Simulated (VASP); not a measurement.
All values below come from PBE GGA, VASP's PBE PAW potentials (set 64) (plane waves; VASP).

The input files of a VASP run:

**KPOINTS**
```
k-points along high-symmetry lines
10
Line-mode
Reciprocal
  0.000000   0.000000   0.000000 ! GAMMA
  0.500000  -0.000000   0.000000 ! M

  0.500000  -0.000000   0.000000 ! M
  0.333333   0.333333   0.000000 ! K

  0.333333   0.333333   0.000000 ! K
  0.000000   0.000000   0.000000 ! GAMMA

  0.000000   0.000000   0.000000 ! GAMMA
  0.000000   0.000000   0.500000 ! A

  0.000000   0.000000   0.500000 ! A
  0.500000  -0.000000   0.500000 ! L

  0.500000  -0.000000   0.500000 ! L
  0.333333   0.333333   0.500000 ! H

  0.333333   0.333333   0.500000 ! H
  0.000000   0.000000   0.500000 ! A

  0.500000  -0.000000   0.500000 ! L
  0.500000  -0.000000   0.000000 ! M

  0.333333   0.333333   0.500000 ! H
  0.333333   0.333333   0.000000 ! K
```

File POSCAR:
```
SnS2
1
    1.8510588153    -3.2061282031    -0.0000000000
    1.8510588153     3.2061282031     0.0000000000
   -0.0000000000    -0.0000000000     6.5573833090
Sn S
1 2
Direct
  1.0000000000   1.0000000000   0.0000000000
  0.3333330000   0.6666670000   0.2252964818
  0.6666670000   0.3333330000   0.7747035182
```

INCAR:
```
LMAXMIX = 4   ! l cut-off of mixed one-centre charges
ENCUT = 400   ! plane-wave cut-off (eV)
PREC = Accurate
SIGMA = 0.05   ! width (eV)
LASPH = .True.   ! aspherical one-centre terms
ALGO = Normal   ! blocked Davidson
EDIFF = 1E-7   ! SCF stop (eV)
LORBIT = 11   ! lm-projected
LCHARG = .False.
SYSTEM = SnS2
LREAL = .False.
NELM = 100   ! most electronic steps
GGA = PE   ! PBE
ISMEAR = 0   ! Gaussian
LWAVE = .False.
ICHARG = 11   ! fixed density
```

POTCAR, in this order: Sn_d S (PBE.64 set). Program: vasp_std. Read from the step before: CHGCAR.

What VASP printed:

OSZICAR:
```
       N       E                     dE             d eps       ncg     rms          rms(c)
DAV:   1     0.180814135565E+03    0.18081E+03   -0.11123E+04  3093   0.149E+03
DAV:   2     0.721541441318E+01   -0.17360E+03   -0.17082E+03  3431   0.354E+02
DAV:   3    -0.116951803282E+02   -0.18911E+02   -0.18274E+02  3952   0.116E+02
DAV:   4    -0.122690487065E+02   -0.57387E+00   -0.57333E+00  3836   0.214E+01
DAV:   5    -0.122858364701E+02   -0.16788E-01   -0.16786E-01  4728   0.358E+00
DAV:   6    -0.122861465474E+02   -0.31008E-03   -0.31007E-03  4143   0.387E-01
DAV:   7    -0.122861561177E+02   -0.95703E-05   -0.95700E-05  4805   0.605E-02
DAV:   8    -0.122861561966E+02   -0.78923E-07   -0.79187E-07  4225   0.592E-03
   1 F= -.12286156E+02 E0= -.12286156E+02  d E =-.348066E-13
```

### OUTCAR
```
 val. band max:        3.0677863400   @ k =   0.1667   0.0000   0.0000

 cond. band min:       4.5960825823   @ k =   0.5000   0.0000   0.4444



 k-point     1 :       0.0000    0.0000    0.0000
  band No.  band energies     occupation
      1     -17.6776      2.00000
      2     -17.6776      2.00000
      3     -17.6436      2.00000
      4     -17.6195      2.00000
      5     -17.6195      2.00000
      6     -10.2155      2.00000
      7      -8.4482      2.00000
      8      -1.9767      2.00000
      9       2.5889      2.00000
     10       2.5889      2.00000
     11       2.8181      2.00000
     12       2.9288      2.00000
     13       2.9288      2.00000
     14       5.0626      0.00000
     15       6.8470      0.00000
     16       8.4997      0.00000
     17       8.4997      0.00000

 k-point     2 :       0.0556    0.0000    0.0000
  band No.  band energies     occupation
      1     -17.6792      2.00000
      2     -17.6759      2.00000
      3     -17.6424      2.00000
      4     -17.6206      2.00000
      5     -17.6194      2.00000
      6     -10.1827      2.00000
      7      -8.4252      2.00000
      8      -1.9778      2.00000
      9       2.2753      2.00000
     10       2.4656      2.00000
     11       2.7979      2.00000
     12       2.8345      2.00000
     13       2.9854      2.00000
     14       5.2625      0.00000
     15       7.0392      0.00000
     16       8.3949      0.00000
     17       8.5725      0.00000

 k-point     3 :       0.1111    0.0000    0.0000
  band No.  band energies     occupation
      1     -17.6841      2.00000
      2     -17.6714      2.00000
      3     -17.6388      2.00000
      4     -17.6235      2.00000
      5     -17.6190      2.00000
      6     -10.0852      2.00000
      7      -8.3585      2.00000
      8      -1.9900      2.00000
      9       1.6361      2.00000
     10       2.2156      2.00000
     11       2.4392      2.00000
     12       2.8359      2.00000
...
```

The density is held fixed in this step, so its total energy and stress have no physical meaning. Without a dispersion term in the relaxation, distances and binding between the weakly bound layers, chains or molecules are unreliable, and so is what depends on them. Unless said otherwise, spin-orbit coupling is left out, though it shifts the bands of the heavy elements here.

The compound is SnS2 in the 1T layered structure. It was relaxed first, which changed the volume by +14 %.
